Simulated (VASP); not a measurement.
# Ag2Ir in VASP: further runs, part 2 of 2

VASP 6.6.1. Earlier steps stand in the parts before.

**3. Single point, PBE**

The input, INCAR:

```
ALGO = Normal
DIPOL = 0.5 0.5 0.236
EDIFF = 1E-6
ENCUT = 520
GGA = PE
IDIPOL = 3
ISIF = 2
ISMEAR = 0
LASPH = T
LCHARG = F
LDIPOL = T
LREAL = F
LWAVE = F
NBANDS = 22
NELM = 60
PREC = Accurate
SIGMA = 0.1
```

The input, KPOINTS:

```
k-points
0
Gamma
  12 12 1
```

The input, POSCAR:

```
Ag2Ir
1.0
    2.7568061871      0.0000029309      0.0000000000
   -1.3784056318      2.3874627259      0.0000000000
    0.0000000000      0.0000000000     32.6681001532
Ag Ir
2 1
Direct
    0.0000000000      0.0000000000      0.1615731195
    0.6666666667      0.3333333333      0.3108770667
    0.3333333333      0.6666666667      0.2362250931
```

Potentials or basis: VASP PAW PBE potentials, release 64 (Ag, Ir).

Command:

```sh
> cat potpaw_PBE.64/Ag/POTCAR potpaw_PBE.64/Ir/POTCAR > POTCAR
> mpirun -np 1 vasp_std > vasp.out
```

OUTCAR:

```text
EDIFF = 1E-6
   ENCUT = 520
   GGA = PE
   ISIF = 2
   ISMEAR = 0
   LASPH = T
   LREAL = F
   NELM = 60
   PREC = Accurate

 ion  position               nearest neighbor table
   1  0.000  0.000  0.162-   3 2.91   3 2.91   3 2.91
   2  0.667  0.333  0.311-   3 2.91   3 2.91   3 2.91
   3  0.333  0.667  0.236-   2 2.91   1 2.91   2 2.91   1 2.91   1 2.91   2 2.91

  LATTYP: Found a hexagonal cell.
 ALAT       =     2.7568061871
 C/A-ratio  =    11.8499807154

  Lattice vectors:

 A1 = (   2.7568061871,   0.0000029309,   0.0000000000)
 A2 = (  -1.3784056318,   2.3874627259,   0.0000000000)
 A3 = (   0.0000000000,   0.0000000000,  32.6681001532)

Analysis of symmetry for initial positions (statically):
=====================================================================
 Subroutine PRICEL returns:
 Original cell was already a primitive cell.

 Routine SETGRP: Setting up the symmetry group for a
 hexagonal supercell.

 Subroutine GETGRP returns: Found 12 space group operations
 (whereof  6 operations were pure point group operations)
 out of a pool of 24 trial point group operations.

The static configuration has the point symmetry C_3v.
 The point group associated with its full space group is D_3d.

Analysis of symmetry for dynamics (positions and initial velocities):
=====================================================================
 Subroutine PRICEL returns:
 Original cell was already a primitive cell.

 Routine SETGRP: Setting up the symmetry group for a
 hexagonal supercell.

 Subroutine GETGRP returns: Found 12 space group operations
 (whereof  6 operations were pure point group operations)
 out of a pool of 24 trial point group operations.

The dynamic configuration has the point symmetry C_3v.
 The point group associated with its full space group is D_3d.

 Subroutine INISYM returns: Found 12 space group operations
 (whereof  6 operations are pure point group operations),
[... 115 lines left out ...]
  Thomas-Fermi vector in A             =   1.975637
   LORBIT       =      0    0 simple, 1 ext, 2 COOP (PROOUT), +10 PAW based schemes
   GGA     = PE    functional components
   LHFCALC =     F    Hartree Fock is set to
   AEXX    =    0.0000 exact exchange contribution
   IVDW    =     0    specifies the selected vdW correction
   LEPSILON=     F    determine dielectric tensor
   LRPA    =     F    only Hartree local field effects (RPA)
 non-spin polarized calculation
 Gauss-broadening in eV      SIGMA  =   0.10
  energy-cutoff  :      520.00
  volume of cell :      215.01
 maximum number of plane-waves:      5819
 NGX is ok and might be reduce to    24
   NGX = 11   NGY = 11   NGZ =121

 number of electron      30.9999995 magnetization

 dipolmoment           0.000000      0.000000     -0.000002 electrons x Angstroem

 Free energy of the ion-electron system (eV)
  ---------------------------------------------------
  ext. energy  EPLUGINS =         0.00000000
  ---------------------------------------------------
  free energy    TOTEN  =       -12.77214780 eV

  energy without entropy =      -12.75982650  energy(sigma->0) =      -12.76598715

 E-fermi :  -1.8953     XC(G=0):  -3.4173

 val. band max:       -1.9445520379   @ k =   0.1667   0.0833   0.0000
 cond. band min:      -1.8916727067   @ k =   0.2500   0.0000   0.0000
 fundamental gap:      0.0528793312
 Fermi energy:        -1.8953278698

 k-point     1 :       0.0000    0.0000    0.0000
  band No.  band energies     occupation
      1     -10.1322      2.00000
      2      -8.2764      2.00000
      3      -8.2175      2.00000
      4      -6.3088      2.00000
      5      -6.3088      2.00000
      6      -6.2841      2.00000
[... 464 lines left out ...]
     21       5.1197      0.00000
     22       6.7513      0.00000

------------------------ aborting loop because EDIFF is reached ----------------------------------------

 vacuum level on the upper side and lower side of the slab       (xc-potential included)        -0.189        -0.189

  FORCE on cell =-STRESS in cart. coord.  units (eV):
  Direction    XX          YY          ZZ          XY          YZ          ZX
  --------------------------------------------------------------------------------------
  -------------------------------------------------------------------------------------
  Total       -0.0203269     -0.0203269     -0.0248664      0.0000000      0.0000000      0.0000000
  in kB       -0.1514655     -0.1514655     -0.1852917      0.0000000      0.0000000      0.0000000
  external PRESSURE =      -0.1627409 kB  Pullay stress =       0.0000000 kB

 VOLUME and BASIS-vectors are now :
 -----------------------------------------------------------------------------
  energy-cutoff  :      520.00
  volume of cell :      215.01
      direct lattice vectors                 reciprocal lattice vectors
     2.756806187  0.000002931  0.000000000     0.362738371  0.209427610  0.000000000
    -1.378405632  2.387462726  0.000000000    -0.000000445  0.418854450  0.000000000
     0.000000000  0.000000000 32.668100153     0.000000000  0.000000000  0.030610902

 POSITION                                       TOTAL-FORCE (eV/Angst)
 -----------------------------------------------------------------------------------
      0.00000      0.00000      5.27829        -0.000000      0.000000     -0.000382
      1.37840      0.79582     10.15576         0.000000      0.000000      0.000382
     -0.00000      1.59164      7.71703        -0.000000      0.000000      0.000000
 -----------------------------------------------------------------------------------
    total drift:                               -0.000000      0.000000     -0.000123

  FREE ENERGIE OF THE ION-ELECTRON SYSTEM (eV)
  ---------------------------------------------------
  free  energy   TOTEN  =       -12.7721477970 eV

  energy  without entropy=      -12.7598264950  energy(sigma->0) =      -12.76598715

 vacuum level on the upper side and lower side of the slab         2.915         2.915
```

OSZICAR:

```text
N       E                     dE             d eps       ncg     rms          rms(c)
DAV:   1     0.216762627821E+03    0.21676E+03   -0.12043E+04   836   0.110E+03
DAV:   2    -0.111935793744E+01   -0.21788E+03   -0.20007E+03   946   0.265E+02
DAV:   3    -0.133831891889E+02   -0.12264E+02   -0.11240E+02  1048   0.615E+01
DAV:   4    -0.136890445325E+02   -0.30586E+00   -0.30428E+00   956   0.103E+01
[... 11 lines left out ...]
DAV:  16    -0.127721241265E+02   -0.27983E-04   -0.26207E-06   754   0.569E-03    0.166E-03
DAV:  17    -0.127721357472E+02   -0.11621E-04   -0.35712E-07   678   0.232E-03    0.529E-04
DAV:  18    -0.127721433939E+02   -0.76468E-05   -0.17519E-07   608   0.156E-03    0.503E-04
DAV:  19    -0.127721469987E+02   -0.36048E-05   -0.15521E-07   596   0.173E-03    0.234E-04
DAV:  20    -0.127721477970E+02   -0.79828E-06   -0.12399E-08   598   0.559E-04
   1 F= -.12772148E+02 E0= -.12765987E+02  d E =-.123213E-01
```

stdout:

```text
POSCAR found type information on POSCAR AgIr
 POSCAR found :  2 types and       3 ions
 scaLAPACK will be used
 LDA part: xc-table for (Slater+PW92), standard interpolation
 POSCAR, INCAR and KPOINTS ok, starting setup
 FFT: planning ... GRIDC
 FFT: planning ... GRID_SOFT
 FFT: planning ... GRID
 WAVECAR not read
 entering main loop
```

Wall time 2.4 min (1 thread of Intel Xeon 6975P-C (Granite Rapids), shared host); peak memory 0.4 GiB.

Results:

```yaml
Free_energy: -12.7721 eV
Band_gap_on_the_k_mesh: none (metal or under the smearing width)
```

Levels at points of the mesh, in eV from the Fermi level:
```tsv
k point	band 13	band 14	band 15	band 16	band 17	band 18
(0.00, 0.00, 0.00)	-3.02	-2.23	-2.23	-1.09	0.30	0.33
(0.50, 0.00, 0.00)	-1.12	-0.32	0.89	1.72	2.25	3.18
```

The run has no spin-orbit coupling, so splittings on Ir are missing.
